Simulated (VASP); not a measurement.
Input for VASP

**POSCAR**
```
Ni
1
    0.0000000000     1.7600000000     1.7600000000
    1.7600000000     0.0000000000     1.7600000000
    1.7600000000     1.7600000000     0.0000000000
Ni
1
Direct
  0.0000000000   0.0000000000   0.0000000000
```

**KPOINTS**
```
Automatic mesh
0
Gamma
2 2 2
0 0 0
```

### INCAR
```
SYSTEM = Ni
PREC = Accurate
ENCUT = 400
EDIFF = 1E-6
NELM = 25
ALGO = VeryFast
LREAL = .FALSE.
LASPH = .TRUE.
ISMEAR = 1
SIGMA = 0.1
GGA = PE
LMAXMIX = 4
ISPIN = 2
MAGMOM = 0.8
LORBIT = 10
LWAVE = .FALSE.
LCHARG = .FALSE.
ISIF = 2
HFSCREEN = 0.2
AEXX = 0.25
LHFCALC = .TRUE.
PRECFOCK = Fast
ISYM = 3
```

POTCAR, in this order: Ni (PBE.64 set). Program: vasp_std.

What VASP printed:

**standard output**
```
 POSCAR found type information on POSCAR Ni
 POSCAR found :  1 types and       1 ions
 Reading from existing POTCAR
 Reading from existing POTCAR
 LDA part: xc-table for (Slater+PW92), standard interpolation
 POSCAR, INCAR and KPOINTS ok, starting setup
 WAVECAR not read
 entering main loop
       N       E                     dE             d eps       ncg     rms          rms(c)
RMM:   1    -0.333348119216E+03   -0.33335E+03   -0.25392E+03    54   0.103E+03
RMM:   2    -0.363275487737E+03   -0.29927E+02   -0.38428E+02    54   0.204E+02
RMM:   3    -0.366301413852E+03   -0.30259E+01   -0.31086E+01    54   0.758E+01
RMM:   4    -0.364564605878E+03    0.17368E+01   -0.55072E+00    54   0.300E+01
RMM:   5    -0.362989704113E+03    0.15749E+01   -0.33906E+00    54   0.212E+01
RMM:   6    -0.362958047576E+03    0.31657E-01   -0.30055E+00    54   0.165E+01
RMM:   7    -0.362962531774E+03   -0.44842E-02   -0.28508E+00    54   0.163E+01
RMM:   8    -0.363004189609E+03   -0.41658E-01   -0.24011E+00    54   0.150E+01
RMM:   9    -0.362971852249E+03    0.32337E-01   -0.23800E+00   152   0.144E+01
RMM:  10    -0.363008056086E+03   -0.36204E-01   -0.27275E+00   158   0.142E+01
RMM:  11    -0.363016486033E+03   -0.84299E-02   -0.27615E+00   167   0.134E+01
RMM:  12    -0.363018738905E+03   -0.22529E-02   -0.27686E+00   173   0.136E+01    0.151E+01
RMM:  13     0.354962308985E+02    0.39851E+03   -0.34571E+01   212   0.939E+01    0.266E+01
RMM:  14     0.378808068221E+02    0.23846E+01   -0.25226E+01   213   0.110E+02    0.191E+01
RMM:  15     0.427914900776E+02    0.49107E+01   -0.34665E+01   208   0.972E+01    0.188E+01
RMM:  16     0.375937892530E+02   -0.51977E+01   -0.18605E+01   205   0.696E+01    0.198E+01
RMM:  17     0.429824033596E+02    0.53886E+01   -0.30751E+01   208   0.917E+01    0.191E+01
RMM:  18     0.369977642064E+02   -0.59846E+01   -0.18185E+01   206   0.668E+01    0.188E+01
RMM:  19     0.430343343807E+02    0.60366E+01   -0.29840E+01   208   0.919E+01    0.170E+01
RMM:  20     0.368686445462E+02   -0.61657E+01   -0.18684E+01   204   0.683E+01    0.170E+01
RMM:  21     0.429520973187E+02    0.60835E+01   -0.29252E+01   209   0.938E+01    0.173E+01
RMM:  22     0.368877689966E+02   -0.60643E+01   -0.18128E+01   206   0.691E+01    0.176E+01
RMM:  23     0.430035152592E+02    0.61157E+01   -0.30318E+01   207   0.901E+01    0.176E+01
RMM:  24     0.369067210054E+02   -0.60968E+01   -0.17974E+01   205   0.698E+01    0.176E+01
RMM:  25     0.430139390012E+02    0.61072E+01   -0.30117E+01   207   0.902E+01

 -----------------------------------------------------------------------------
|                                                                             |
|           W    W    AA    RRRRR   N    N  II  N    N   GGGG   !!!           |
|           W    W   A  A   R    R  NN   N  II  NN   N  G    G  !!!           |
|           W    W  A    A  R    R  N N  N  II  N N  N  G       !!!           |
|           W WW W  AAAAAA  RRRRR   N  N N  II  N  N N  G  GGG   !            |
|           WW  WW  A    A  R   R   N   NN  II  N   NN  G    G                |
|           W    W  A    A  R    R  N    N  II  N    N   GGGG   !!!           |
|                                                                             |
|     The electronic self-consistency was not achieved in the given           |
|     number of steps (NELM). The forces and other quantities evaluated       |
|     might not be reliable so examine the results carefully. If you find     |
|     spurious results, we suggest increasing NELM, if you were close to      |
|     convergence or switching to a different ALGO or adjusting the           |
|     density mixing parameters otherwise.                                    |
|                                                                             |
 -----------------------------------------------------------------------------

   1 F= 0.43013939E+02 E0= 0.43015228E+02  d E =-.386607E-02  mag=     0.9298
```

### OUTCAR
```
------------------------ aborting loop EDIFF was not reached (unconverged)  ----------------------------
  FORCE on cell =-STRESS in cart. coord.  units (eV):
  Direction    XX          YY          ZZ          XY          YZ          ZX
  --------------------------------------------------------------------------------------
  Total     -159.8245425   -159.8245425   -159.8245425      0.0000000      0.0000000      0.0000000
  in kB   -23484.7560452 -23484.7560452 -23484.7560452      0.0000000      0.0000000      0.0000000
  external PRESSURE =  -23484.7560452 kB  Pullay stress =       0.0000000 kB
  volume of cell :       10.90
      direct lattice vectors                 reciprocal lattice vectors
     0.000000000  1.760000000  1.760000000    -0.284090909  0.284090909  0.284090909
     1.760000000  0.000000000  1.760000000     0.284090909 -0.284090909  0.284090909
     1.760000000  1.760000000  0.000000000     0.284090909  0.284090909 -0.284090909
 POSITION                                       TOTAL-FORCE (eV/Angst)
 -----------------------------------------------------------------------------------
      0.00000      0.00000      0.00000        -0.000000      0.000000     -0.000000
 -----------------------------------------------------------------------------------
    total drift:                               -0.005175     -0.004383     -0.006314
  FREE ENERGIE OF THE ION-ELECTRON SYSTEM (eV)
  ---------------------------------------------------
  free  energy   TOTEN  =        43.0139390012 eV

  energy  without entropy=       43.0178050672  energy(sigma->0) =       43.01522769

  exchange ACFDT corr.  =        -0.09101080  see jH, gK, PRB 81, 115126

 total charge

# of ion       s       p       d       tot
------------------------------------------
    1        0.555   1.242   7.248   9.045

 magnetization (x)

# of ion       s       p       d       tot
------------------------------------------
    1       -0.005   0.001   0.537   0.533
```
(Selected blocks of OUTCAR.)

Read input and log: which fault does this run have?
(A) Methfessel-Paxton smearing was used on a material with a gap
(B) a hybrid functional was run with ALGO = VeryFast
(C) ISPIN is misspelt, so the run is not spin-polarised
(D) POTCAR lists the elements in another order than POSCAR

B, a hybrid functional was run with ALGO = VeryFast. The run did not converge; its last values are not results. Against the sound run, the energy per atom (σ→0) increases by 48.133 eV/atom; the pressure falls by 2368.36 GPa; the cell moment falls by 0.32 μB.

To mend it, set ALGO = Normal and raise NELM to 100: the mended run needed 81 steps, more than the 25 allowed here.

The mended run (HSE06 screened hybrid, plane waves, VASP's PBE PAW potentials (set 64)) converges, and its OSZICAR ends with
```
   1 F= -.51177498E+01 E0= -.51182330E+01  d E =0.144951E-02  mag=     1.2500
```

The compound is Ni in the fcc structure. The cell was not relaxed at this level. The 2×2×2 mesh is far too coarse for this metal, so even the mended run's energy, pressure and moment are not converged values for nickel.
